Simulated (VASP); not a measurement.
# Si (a cell with a defect) in VASP: further runs, part 3 of 3

VASP 6.6.1. The steps go on from the part before.

## 7. Single point, PBE

Input file INCAR:

```
PREC     = Accurate       # precision mode
ENCUT    = 520            # plane-wave cutoff, eV
EDIFF    = 1E-6           # SCF threshold, eV
ISMEAR   = -1             # smearing method
SIGMA    = 0.02           # smearing width, eV
LREAL    = Auto         
LASPH    = True           # aspherical terms in the spheres
NELM     = 80             # most SCF steps
ALGO     = Normal         # electronic algorithm
ISIF     = 2              # what is computed and relaxed
LWAVE    = False          # write WAVECAR
LCHARG   = False          # write CHGCAR
GGA      = PE             # functional
NBANDS   = 48             # bands
```

Input file KPOINTS:

```
regular mesh
0
Gamma
  2 2 2
```

Input file POSCAR:

```
Si
1.0
    0.0000000000      5.4300000000      5.4300000000
    5.4300000000      0.0000000000      5.4300000000
    5.4300000000      5.4300000000      0.0000000000
Si
17
Direct
   -0.0081123389      0.0125874770      0.0140055249
    0.0895488029      0.1624585635      0.1293278085
    0.0313627993      0.0409576427      0.4706077348
    0.1235451197      0.1577255985      0.6478545120
   -0.0917955801      0.5509116022      0.0063812155
    0.0670810313      0.6345580110      0.1521639042
   -0.0000460405      0.5491620626      0.4951289134
    0.1072836096      0.6480202578      0.6468600368
    0.4730202578      0.0496316759      0.0372007366
    0.5746777164      0.1651565378      0.1674953959
    0.4959576427     -0.0193830571      0.5761602210
    0.6609392265      0.0912891344      0.6716390424
    0.4200644567      0.5270626151      0.0353683241
    0.5011970534      0.6910865562      0.1781583794
    0.4725138122      0.4612983425      0.5777440147
    0.6458011050      0.5837016575      0.6781767956
    0.6539042357      0.7851381215      0.3111233886
```

Potentials or basis: VASP PAW PBE potentials, release 64 (Si).

Started as:

```
> cat potpaw_PBE.64/Si/POTCAR > POTCAR
> mpirun -np 1 vasp_std > vasp.out
```

OUTCAR:

```text
PREC = Accurate
   ENCUT = 520
   EDIFF = 1E-6
   ISMEAR = -1
   LREAL = Auto
   LASPH = True
   NELM = 80
   ISIF = 2
   GGA = PE

 ion  position               nearest neighbor table
   1  0.992  0.013  0.014-   2 2.28   4 2.31   6 2.40  10 2.62  17 3.10
   2  0.090  0.162  0.129-   3 2.18   1 2.28   9 2.43   5 2.46
   3  0.031  0.041  0.471-   2 2.18  12 2.39   4 2.44   8 2.49
   4  0.124  0.158  0.648-   1 2.31  11 2.37   3 2.44   7 2.46
   5  0.908  0.551  0.006-   8 2.32   6 2.45   2 2.46  14 2.57  17 2.94
   6  0.067  0.635  0.152-   7 2.21  13 2.21   1 2.40   5 2.45  17 2.60
   7  1.000  0.549  0.495-   6 2.21   8 2.25  16 2.30   4 2.46  17 2.95
   8  0.107  0.648  0.647-   7 2.25   5 2.32  15 2.34   3 2.49
   9  0.473  0.050  0.037-  10 2.18  14 2.34  12 2.36   2 2.43  17 2.51
  10  0.575  0.165  0.167-   9 2.18  13 2.29  17 2.40  11 2.60   1 2.62
  11  0.496  0.981  0.576-  12 2.34   4 2.37  16 2.50  17 2.58  10 2.60
  12  0.661  0.091  0.672-  11 2.34  15 2.36   9 2.36   3 2.39
  13  0.420  0.527  0.035-   6 2.21  10 2.29  16 2.35  14 2.45
  14  0.501  0.691  0.178-   9 2.34  17 2.39  13 2.45   5 2.57  15 2.62
  15  0.473  0.461  0.578-   8 2.34  12 2.36  16 2.50  14 2.62  17 2.80
  16  0.646  0.584  0.678-   7 2.30  13 2.35  17 2.43  11 2.50  15 2.50
  17  0.654  0.785  0.311-  14 2.39  10 2.40  16 2.43   9 2.51  11 2.58   6 2.60  15 2.80   5 2.94
                             7 2.95   1 3.10

  LATTYP: Found a face centered cubic cell.
 ALAT       =    10.8600000000

  Lattice vectors:

 A1 = (   0.0000000000,   5.4300000000,   5.4300000000)
 A2 = (   5.4300000000,   0.0000000000,   5.4300000000)
 A3 = (   5.4300000000,   5.4300000000,   0.0000000000)

Analysis of symmetry for initial positions (statically):
=====================================================================
 Subroutine PRICEL returns:
 Original cell was already a primitive cell.

 Routine SETGRP: Setting up the symmetry group for a
 face centered cubic supercell.

 Subroutine GETGRP returns: Found  1 space group operations
 (whereof  1 operations were pure point group operations)
 out of a pool of 48 trial point group operations.

The static configuration has the point symmetry C_1 .

Analysis of symmetry for dynamics (positions and initial velocities):
=====================================================================
 Subroutine PRICEL returns:
 Original cell was already a primitive cell.

 Routine SETGRP: Setting up the symmetry group for a
 face centered cubic supercell.

 Subroutine GETGRP returns: Found  1 space group operations
 (whereof  1 operations were pure point group operations)
 out of a pool of 48 trial point group operations.

The dynamic configuration has the point symmetry C_1 .

 Subroutine INISYM returns: Found  1 space group operations
 (whereof  1 operations are pure point group operations),
 and found     1 'primitive' translations

----------------------------------------------------------------------------------------

                                     Primitive cell

  volume of cell :     320.2060

[... 74 lines left out ...]
            Coordinates               Weight
  0.000000  0.000000  0.000000      1.000000
  0.500000  0.000000  0.000000      1.000000
  0.000000  0.500000  0.000000      1.000000
  0.000000  0.000000  0.500000      1.000000
  0.500000  0.500000  0.500000      1.000000
  0.500000  0.500000  0.000000      1.000000
  0.000000  0.500000  0.500000      1.000000
  0.500000  0.000000  0.500000      1.000000
   k-points           NKPTS =      8   k-points in BZ     NKDIM =      8   number of bands    NBANDS=     48
   number of dos      NEDOS =    301   number of ions     NIONS =     17
   total plane-waves  NPLWV = 216000
   dimension x,y,z NGX =    60 NGY =   60 NGZ =   60
   dimension x,y,z NGXF=   120 NGYF=  120 NGZF=  120
   ions per type =              17
   NGX,Y,Z   is equivalent  to a cutoff of  12.99, 12.99, 12.99 a.u.
   NGXF,Y,Z  is equivalent  to a cutoff of  25.98, 25.98, 25.98 a.u.
 SYSTEM =  unknown system
   PREC   = accura    normal or accurate (medium, high low for compatibility)
   ISTART =      0    job   : 0-new  1-cont  2-samecut
   ICHARG =      2    charge: 1-file 2-atom 10-const
   ISPIN  =      1    spin polarized calculation?
   LNONCOLLINEAR =      F non collinear calculations
   LSORBIT =      F    spin-orbit coupling
   LASPH  =      T    aspherical Exc in radial PAW
   ENCUT  =  520.0 eV  38.22 Ry    6.18 a.u.  14.28 14.28 14.28*2*pi/ulx,y,z
   NELM   =     80;   NELMIN=  2; NELMDL= -5     # of ELM steps
   EDIFF  = 0.1E-05   stopping-criterion for ELM
   LREAL  =      T    real-space projection
   EDIFFG = 0.1E-04   stopping-criterion for IOM
   NSW    =      0    number of steps for IOM
   IBRION =     -1    ionic relax: 0-MD 1-quasi-New 2-CG
   NFREE  =      0    steps in history (QN), initial steepest desc. (CG)
   ISIF   =      2    stress and relaxation
   ISYM   =      2    0-nonsym 1-usesym 2-fastsym
   POTIM  = 0.5000    time-step for ionic-motion
   TEBEG  =    0.0;   TEEND  =   0.0 temperature during run
   PSTRESS=    0.0 pullay stress
   NELECT =      68.0000    total number of electrons
   NUPDOWN=      -1.0000    fix difference up-down
   EMIN   =  10.00;   EMAX   =-10.00  energy-range for DOS
   EFERMI =   0.00;   METHOD = LEGACY
   ISMEAR =    -1;   SIGMA  =   0.02  broadening in eV -4-tet -1-fermi 0-gaus
   EFERMI_NEDOS =   21; number of points for ismear=-14 and -15
   IALGO  =     38    algorithm
   IMIX   =      4    mixing-type and parameters
     AMIX     =   0.40;   BMIX     =  1.00
     AMIX_MAG =   1.60;   BMIX_MAG =  1.00
  volume/ion in A,a.u.               =      18.84       127.11
  Fermi-wavevector in a.u.,A,eV,Ry     =   0.976715  1.845724 12.979587  0.953973
  Thomas-Fermi vector in A             =   2.107356
   LORBIT       =      0    0 simple, 1 ext, 2 COOP (PROOUT), +10 PAW based schemes
   GGA     = PE    functional components
   LHFCALC =     F    Hartree Fock is set to
   AEXX    =    0.0000 exact exchange contribution
   IVDW    =     0    specifies the selected vdW correction
   LEPSILON=     F    determine dielectric tensor
   LRPA    =     F    only Hartree local field effects (RPA)
 non-spin polarized calculation
  energy-cutoff  :      520.00
  volume of cell :      320.21
 maximum number of plane-waves:      8646
 NGX is ok and might be reduce to    60
   NGX = 29   NGY = 29   NGZ = 29

 number of electron      68.0000000 magnetization

 Free energy of the ion-electron system (eV)
  ---------------------------------------------------
  ext. energy  EPLUGINS =         0.00000000
  ---------------------------------------------------
  free energy    TOTEN  =       -85.63109445 eV

  energy without entropy =      -85.62292585  energy(sigma->0) =      -85.62701015

 E-fermi :   6.7725     XC(G=0):  -9.7400

 val. band max:        6.7723878598   @ k =   0.0000   0.5000   0.5000
 cond. band min:       6.8809563492   @ k =   0.0000   0.0000   0.0000
 fundamental gap:      0.1085684894
 Fermi energy:         6.7725432492

 k-point     1 :       0.0000    0.0000    0.0000
  band No.  band energies     occupation
      1      -6.2066      2.00000
      2      -4.0065      2.00000
      3      -3.7136      2.00000
      4      -3.3993      2.00000
      5      -3.2297      2.00000
      6      -2.6688      2.00000
[... 381 lines left out ...]
     45      10.1949      0.00000
     46      10.2255      0.00000
 [bands above 46 left out]

------------------------ aborting loop because EDIFF is reached ----------------------------------------

  FORCE on cell =-STRESS in cart. coord.  units (eV):
  Direction    XX          YY          ZZ          XY          YZ          ZX
  --------------------------------------------------------------------------------------
  -------------------------------------------------------------------------------------
  Total        8.7321908      6.3034963      7.8637976      5.2709710     -0.7533059     -0.6234370
  in kB       43.6922403     31.5400660     39.3471629     26.3737403     -3.7692285     -3.1194188
  external PRESSURE =      38.1931564 kB  Pullay stress =       0.0000000 kB

 VOLUME and BASIS-vectors are now :
 -----------------------------------------------------------------------------
  energy-cutoff  :      520.00
  volume of cell :      320.21
      direct lattice vectors                 reciprocal lattice vectors
     0.000000000  5.430000000  5.430000000    -0.092081031  0.092081031  0.092081031
     5.430000000  0.000000000  5.430000000     0.092081031 -0.092081031  0.092081031
     5.430000000  5.430000000  0.000000000     0.092081031  0.092081031 -0.092081031

 POSITION                                       TOTAL-FORCE (eV/Angst)
 -----------------------------------------------------------------------------------
      0.14440      5.46200      5.45430         0.555065     -0.677986     -1.222133
      1.58440      1.18850      1.36840        -0.589065     -1.345262      1.823214
      2.77780      2.72570      0.39270         1.488894      2.336784     -1.818212
      4.37430      4.18870      1.52730        -0.439697     -0.599386      0.423409
      3.02610      4.96620      7.92300         0.510481      0.674701     -0.750801
      4.27190      1.19050      3.80990        -0.053748     -2.438258     -0.042592
[... 9 lines left out ...]
      6.85200      7.18920      6.67620         0.784819     -1.126078     -0.785789
      5.95270      5.24010      7.81400        -0.375793      0.707678     -0.056157
 -----------------------------------------------------------------------------------
    total drift:                               -0.005268     -0.001144      0.001134

  FREE ENERGIE OF THE ION-ELECTRON SYSTEM (eV)
  ---------------------------------------------------
  free  energy   TOTEN  =       -85.6310944500 eV

  energy  without entropy=      -85.6229258538  energy(sigma->0) =      -85.62701015
```

It took 4 min on 1 thread of AMD EPYC 7R43 (Zen 3), shared host; peak memory 0.42 GiB.

Results:

* Free energy: -85.6311 eV
* Pressure: 3.8 GPa
* Largest force: 3.314 eV/Å
* Band gap on the k mesh: zero (band 34 reaches 7.05 eV, above the bottom of band 35 at 6.67 eV)

Forces in eV/Å, atoms in the order of the input:
```
Si   0.555 -0.678 -1.222
Si  -0.589 -1.345  1.823
Si   1.489  2.337 -1.818
Si  -0.440 -0.599  0.423
Si   0.510  0.675 -0.751
Si  -0.054 -2.438 -0.043
Si  -0.455  1.592 -1.337
Si   0.607 -0.102  1.221
Si  -1.048 -2.243 -0.687
Si   0.562  2.294  1.378
Si  -0.317 -0.428  0.061
Si   0.233 -0.501  0.113
Si  -0.251  1.127  1.306
Si  -1.166  0.907 -0.738
Si  -0.046 -0.178  1.112
Si   0.785 -1.126 -0.786
Si  -0.376  0.708 -0.056
```

Caveat: the k points lie up to 0.50 Å⁻¹ apart.
